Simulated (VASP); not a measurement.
# CdSiBi2 (chalcopyrite type (invented)) (I-42d) in VASP: relaxation of cell and atoms with PBEsol

Aim: the relaxation of cell and atoms of CdSiBi2 (chalcopyrite type (invented)) with PBEsol.

All numbers are computed with VASP 6.6.1; they aren't measurements. Logs are shortened: lines on timing, memory, paths and dates and some standing lists are left out, and cuts for length are marked.

**1. The cell of the first run**

Symmetry: I-42d, No. 122, tetragonal system. Conventional cell: a = 6.484 Å, b = 6.484 Å, c = 12.616 Å, α = 90.00°, β = 90.00°, γ = 90.00°. Within 3.8 Å of Cd (site symmetry -4) lie 4 Bi at 2.88 Å. Si (site symmetry -4) has 4 Bi at 2.70 Å within 3.6 Å. Bi (site symmetry 2) has 2 Si at 2.70 Å and 2 Cd at 2.88 Å within 3.6 Å.

**2. Relaxation of cell and atoms, PBEsol**

INCAR

```
PREC = Accurate
ENCUT = 600
EDIFF = 1E-6
ISMEAR = 0
SIGMA = 0.1
LREAL = False
LASPH = True
NELM = 60
ALGO = Fast
ISIF = 3
LWAVE = False
LCHARG = False
GGA = PS
IBRION = 2
NSW = 100
EDIFFG = -0.005
KPAR = 4
```

KPOINTS

```
regular mesh
0
Gamma
  8 8 8
```

POSCAR

```
CdSiBi2
1.0
   -3.2421458795      3.2421458795      6.3077530058
    3.2421458795     -3.2421458795      6.3077530058
    3.2421458795      3.2421458795     -6.3077530058
Cd Si Bi
2 2 4
Direct
    0.0000000000      0.0000000000      0.0000000000
    0.7500000000      0.2500000000      0.5000000000
    0.5000000000      0.5000000000      0.0000000000
    0.2500000000      0.7500000000      0.5000000000
    0.3750000000      0.8512013174     -0.0237986826
    0.8750000000      0.3987986826      0.0237986826
    0.1487986826      0.1250000000      0.5237986826
    0.6012013174      0.6250000000      0.4762013174
```

Potentials or basis: VASP PAW PBE potentials, release 64 (Cd, Si, Bi_d).

On the command line:

```sh
$ cat potpaw_PBE.64/Cd/POTCAR potpaw_PBE.64/Si/POTCAR potpaw_PBE.64/Bi_d/POTCAR > POTCAR
$ mpirun -np 4 vasp_std > vasp.out
```

OUTCAR:

```text
PREC = Accurate
   ENCUT = 600
   EDIFF = 1E-6
   ISMEAR = 0
   LREAL = False
   LASPH = True
   NELM = 60
   ISIF = 3
   GGA = PS
   IBRION = 2
   NSW = 100
   EDIFFG = -0.005

 ion  position               nearest neighbor table
   1  0.000  0.000  0.000-   7 2.88   5 2.88   8 2.88   6 2.88
   2  0.750  0.250  0.500-   6 2.88   8 2.88   5 2.88   7 2.88
   3  0.500  0.500  0.000-   6 2.70   7 2.70   5 2.70   8 2.70
   4  0.250  0.750  0.500-   7 2.70   6 2.70   5 2.70   8 2.70
   5  0.375  0.851  0.976-   3 2.70   4 2.70   2 2.88   1 2.88
   6  0.875  0.399  0.024-   3 2.70   4 2.70   2 2.88   1 2.88
   7  0.149  0.125  0.524-   4 2.70   3 2.70   1 2.88   2 2.88
   8  0.601  0.625  0.476-   3 2.70   4 2.70   1 2.88   2 2.88

  LATTYP: Found a body centered tetragonal cell.
 ALAT       =     6.4842917590
 C/A-ratio  =     1.9455487940

  Lattice vectors:

 A1 = (  -3.2421458795,   3.2421458795,   6.3077530058)
 A2 = (   3.2421458795,  -3.2421458795,   6.3077530058)
 A3 = (   3.2421458795,   3.2421458795,  -6.3077530058)

Analysis of symmetry for initial positions (statically):
=====================================================================
 Subroutine PRICEL returns:
 Original cell was already a primitive cell.

 Routine SETGRP: Setting up the symmetry group for a
 body centered tetragonal supercell.

 Subroutine GETGRP returns: Found  8 space group operations
 (whereof  4 operations were pure point group operations)
 out of a pool of 16 trial point group operations.

The static configuration has the point symmetry S_4 .
 The point group associated with its full space group is D_2d.

Analysis of symmetry for dynamics (positions and initial velocities):
=====================================================================
 Subroutine PRICEL returns:
 Original cell was already a primitive cell.

 Routine SETGRP: Setting up the symmetry group for a
 body centered tetragonal supercell.

 Subroutine GETGRP returns: Found  8 space group operations
 (whereof  4 operations were pure point group operations)
 out of a pool of 16 trial point group operations.

The dynamic configuration has the point symmetry S_4 .
 The point group associated with its full space group is D_2d.

 Subroutine INISYM returns: Found  8 space group operations
 (whereof  4 operations are pure point group operations),
 and found     1 'primitive' translations

----------------------------------------------------------------------------------------

                                     Primitive cell

  volume of cell :     265.2160

  direct lattice vectors                    reciprocal lattice vectors
    -3.242145880  3.242145880  6.307753006     0.000000000  0.154218847  0.079267530
     3.242145880 -3.242145880  6.307753006     0.154218847  0.000000000  0.079267530
     3.242145880  3.242145880 -6.307753006     0.154218847  0.154218847  0.000000000

  length of vectors
     7.798125915  7.798125915  7.798125915     0.173397792  0.173397792  0.218098385

  position of ions in fractional coordinates (direct lattice)
     0.000000000  0.000000000  0.000000000
     0.750000000  0.250000000  0.500000000
     0.500000000  0.500000000  0.000000000
     0.250000000  0.750000000  0.500000000
     0.375000000  0.851201317  0.976201317
     0.875000000  0.398798683  0.023798683
     0.148798683  0.125000000  0.523798683
     0.601201317  0.625000000  0.476201317

  ion indices of the primitive-cell ions
   primitive index   ion index
                 1           1
                 2           2
                 3           3
                 4           4
                 5           5
                 6           6
                 7           7
                 8           8

----------------------------------------------------------------------------------------

 KPOINTS: regular mesh

Automatic generation of k-mesh.
 Grid dimensions read from file:
 generate k-points for:    8    8    8

 Generating k-lattice:

  Cartesian coordinates                     Fractional coordinates (reciprocal lattice)
     0.000000000  0.019277356  0.009908441     0.125000000  0.000000000 -0.000000000
     0.019277356  0.000000000  0.009908441     0.000000000  0.125000000 -0.000000000
     0.019277356  0.019277356  0.000000000     0.000000000  0.000000000  0.125000000

  Length of vectors
     0.021674724  0.021674724  0.027262298

  Shift w.r.t. Gamma in fractional coordinates (k-lattice)
     0.000000000  0.000000000  0.000000000

 Subroutine IBZKPT returns following result:
 ===========================================

 Found     59 irreducible k-points:

 Following reciprocal coordinates:
            Coordinates               Weight
  0.000000  0.000000  0.000000      1.000000
  0.125000  0.000000  0.000000      8.000000
  0.250000  0.000000  0.000000      8.000000
  0.375000  0.000000  0.000000      8.000000
  0.500000  0.000000  0.000000      4.000000
  0.125000  0.125000  0.000000      8.000000
[... 16 lines left out ...]
  0.250000  0.125000  0.125000     16.000000
  0.375000  0.125000  0.125000      8.000000
 [... further k-points ...]
   k-points           NKPTS =     59   k-points in BZ     NKDIM =     59   number of bands    NBANDS=     55
   number of dos      NEDOS =    301   number of ions     NIONS =      8
   total plane-waves  NPLWV = 262144
   dimension x,y,z NGX =    64 NGY =   64 NGZ =   64
   dimension x,y,z NGXF=   128 NGYF=  128 NGZF=  128
   ions per type =               2   2   4
   NGX,Y,Z   is equivalent  to a cutoff of  13.64, 13.64, 13.64 a.u.
   NGXF,Y,Z  is equivalent  to a cutoff of  27.29, 27.29, 27.29 a.u.
 SYSTEM =  unknown system
   PREC   = accura    normal or accurate (medium, high low for compatibility)
   ISTART =      0    job   : 0-new  1-cont  2-samecut
   ICHARG =      2    charge: 1-file 2-atom 10-const
   ISPIN  =      1    spin polarized calculation?
   LNONCOLLINEAR =      F non collinear calculations
   LSORBIT =      F    spin-orbit coupling
   LASPH  =      T    aspherical Exc in radial PAW
   ENCUT  =  600.0 eV  44.10 Ry    6.64 a.u.  15.57 15.57 15.57*2*pi/ulx,y,z
   NELM   =     60;   NELMIN=  2; NELMDL= -5     # of ELM steps
   EDIFF  = 0.1E-05   stopping-criterion for ELM
   LREAL  =      F    real-space projection
   EDIFFG = -.5E-02   stopping-criterion for IOM
   NSW    =    100    number of steps for IOM
   IBRION =      2    ionic relax: 0-MD 1-quasi-New 2-CG
   NFREE  =      1    steps in history (QN), initial steepest desc. (CG)
   ISIF   =      3    stress and relaxation
   ISYM   =      2    0-nonsym 1-usesym 2-fastsym
   POTIM  = 0.5000    time-step for ionic-motion
   TEBEG  =    0.0;   TEEND  =   0.0 temperature during run
   PSTRESS=    0.0 pullay stress
   NELECT =      92.0000    total number of electrons
   NUPDOWN=      -1.0000    fix difference up-down
   EMIN   =  10.00;   EMAX   =-10.00  energy-range for DOS
   EFERMI =   0.00;   METHOD = LEGACY
   ISMEAR =     0;   SIGMA  =   0.10  broadening in eV -4-tet -1-fermi 0-gaus
   EFERMI_NEDOS =   21; number of points for ismear=-14 and -15
   IALGO  =     68    algorithm
   IMIX   =      4    mixing-type and parameters
     AMIX     =   0.40;   BMIX     =  1.00
     AMIX_MAG =   1.60;   BMIX_MAG =  1.00
  volume/ion in A,a.u.               =      33.15       223.72
  Fermi-wavevector in a.u.,A,eV,Ry     =   1.150282  2.173717 18.002519  1.323148
  Thomas-Fermi vector in A             =   2.286946
   LORBIT       =      0    0 simple, 1 ext, 2 COOP (PROOUT), +10 PAW based schemes
   GGA     = PS    functional components
   LHFCALC =     F    Hartree Fock is set to
   AEXX    =    0.0000 exact exchange contribution
   IVDW    =     0    specifies the selected vdW correction
   LEPSILON=     F    determine dielectric tensor
   LRPA    =     F    only Hartree local field effects (RPA)
 conjugate gradient relaxation of ions
 non-spin polarized calculation
 RMM-DIIS sequential band-by-band and
 Gauss-broadening in eV      SIGMA  =   0.10
  energy-cutoff  :      600.00
  volume of cell :      265.22
 maximum number of plane-waves:      8888
 NGX is ok and might be reduce to    64
   NGX = 31   NGY = 31   NGZ = 31

--------------------------------------- Ionic step        1  -------------------------------------------

 number of electron      92.0000003 magnetization

 Free energy of the ion-electron system (eV)
  ---------------------------------------------------
  ext. energy  EPLUGINS =         0.00000000
  ---------------------------------------------------
  free energy    TOTEN  =       -29.12479268 eV

  energy without entropy =      -29.12244883  energy(sigma->0) =      -29.12362075

------------------------ aborting loop because EDIFF is reached ----------------------------------------

  FORCE on cell =-STRESS in cart. coord.  units (eV):
  Direction    XX          YY          ZZ          XY          YZ          ZX
  --------------------------------------------------------------------------------------
  -------------------------------------------------------------------------------------
  Total        0.0978823      0.0978823     -0.7320450      0.0000000      0.0000000      0.0000000
  in kB        0.5913097      0.5913097     -4.4223042      0.0000000      0.0000000      0.0000000
  external PRESSURE =      -1.0798950 kB  Pullay stress =       0.0000000 kB
[... 107 lines left out ...]
  FREE ENERGIE OF THE ION-ELECTRON SYSTEM (eV)
  ---------------------------------------------------
  free  energy   TOTEN  =       -29.1289341522 eV

  energy  without entropy=      -29.1267158092  energy(sigma->0) =      -29.12782498

[... ionic steps 4 to 10 ...]

--------------------------------------- Ionic step       11  -------------------------------------------

 number of electron      92.0000002 magnetization

------------------------ aborting loop because EDIFF is reached ----------------------------------------
[... 79 lines left out ...]
--------------------------------------- Ionic step       13  -------------------------------------------

 number of electron      92.0000002 magnetization

 Free energy of the ion-electron system (eV)
  ---------------------------------------------------
  ext. energy  EPLUGINS =         0.00000000
  ---------------------------------------------------
  free energy    TOTEN  =       -29.13210837 eV

  energy without entropy =      -29.12996830  energy(sigma->0) =      -29.13103833

 E-fermi :   4.0423     XC(G=0):  -9.0330

 val. band max:        4.0357067355   @ k =   0.1250   0.0000   0.0000
 cond. band min:       4.1080596561   @ k =   0.3750   0.3750   0.0000
 fundamental gap:      0.0723529206
 Fermi energy:         4.0423210990

 k-point     1 :       0.0000    0.0000    0.0000
  band No.  band energies     occupation
      1     -18.5747      2.00000
      2     -18.5612      2.00000
      3     -18.5587      2.00000
      4     -18.5587      2.00000
      5     -18.5522      2.00000
      6     -18.5480      2.00000
[... 1381 lines left out ...]
     54       7.5360      0.00000
     55       7.9534      0.00000

 [... further k-points ...]
[... 5 lines left out ...]
  --------------------------------------------------------------------------------------
  -------------------------------------------------------------------------------------
  Total       -0.0003913     -0.0003913     -0.0011692      0.0000000      0.0000000      0.0000000
  in kB       -0.0023714     -0.0023714     -0.0070868      0.0000000      0.0000000      0.0000000
  external PRESSURE =      -0.0039432 kB  Pullay stress =       0.0000000 kB
[... 23 lines left out ...]
  FREE ENERGIE OF THE ION-ELECTRON SYSTEM (eV)
  ---------------------------------------------------
  free  energy   TOTEN  =       -29.1321083722 eV

  energy  without entropy=      -29.1299682970  energy(sigma->0) =      -29.13103833

 reached required accuracy - stopping structural energy minimisation
```

Run time: 1.5 h. Hardware: 4 MPI ranks of Intel Xeon Platinum 8375C at 2.90GHz (Ice Lake), shared host; peak memory 1.2 GiB.

Results:

| Quantity | Value |
| --- | --- |
| Free energy | -29.1321 eV |
| Relaxed volume | 33.04 Å³/atom |
| Relaxed cell | a = 7.727 Å, b = 7.727 Å, c = 7.727 Å, α = 129.98°, β = 129.98°, γ = 73.43° |
| Space group after relaxing (to 0.05 Å) | I-42d (No. 122) |
| Energy gained by relaxing | 0.9 meV/atom |
| Ionic steps | 13 |
| Pressure after relaxing | 0.0 GPa |
| Band gap on the k mesh | zero (band 46 reaches 4.04 eV, above the bottom of band 47 at 4.01 eV) |

Step by step:
```csv
step,energy change (eV),largest force (eV/Å),pressure (GPa),volume (Å³)
1,0.0000,0.0070,-0.11,265.22
2,-0.0029,0.0007,0.02,264.36
3,-0.0041,0.0025,0.12,263.70
4,-0.0045,0.0100,0.32,262.38
5,-0.0047,0.0034,0.26,262.89
6,-0.0063,0.0134,0.16,263.46
7,-0.0072,0.0244,-0.02,264.38
8,-0.0072,0.0220,0.00,264.28
9,-0.0072,0.0233,0.00,264.31
10,-0.0072,0.0128,-0.01,264.32
11,-0.0073,0.0114,-0.01,264.32
12,-0.0073,0.0066,-0.01,264.33
13,-0.0073,0.0014,0.00,264.34
```

Final structure:
```cif
data_structure
_symmetry_space_group_name_H-M 'P 1'
_symmetry_Int_Tables_number 1
_cell_length_a 7.7267
_cell_length_b 7.7267
_cell_length_c 7.7267
_cell_angle_alpha 129.984
_cell_angle_beta 129.984
_cell_angle_gamma 73.433
_cell_volume 264.34
loop_
_atom_site_label
_atom_site_type_symbol
_atom_site_fract_x
_atom_site_fract_y
_atom_site_fract_z
_atom_site_occupancy
Cd1 Cd 0.00000 0.00000 0.00000 1
Cd2 Cd 0.75000 0.25000 0.50000 1
Si1 Si 0.50000 0.50000 0.00000 1
Si2 Si 0.25000 0.75000 0.50000 1
Bi1 Bi 0.37500 0.85088 0.97588 1
Bi2 Bi 0.87500 0.39912 0.02412 1
Bi3 Bi 0.14912 0.12500 0.52412 1
Bi4 Bi 0.60088 0.62500 0.47588 1
```

Caveat: the PAW data sets were made with another functional, which shifts forces and pressure a little; spin-orbit coupling is left out, which moves the levels of the heavy elements.
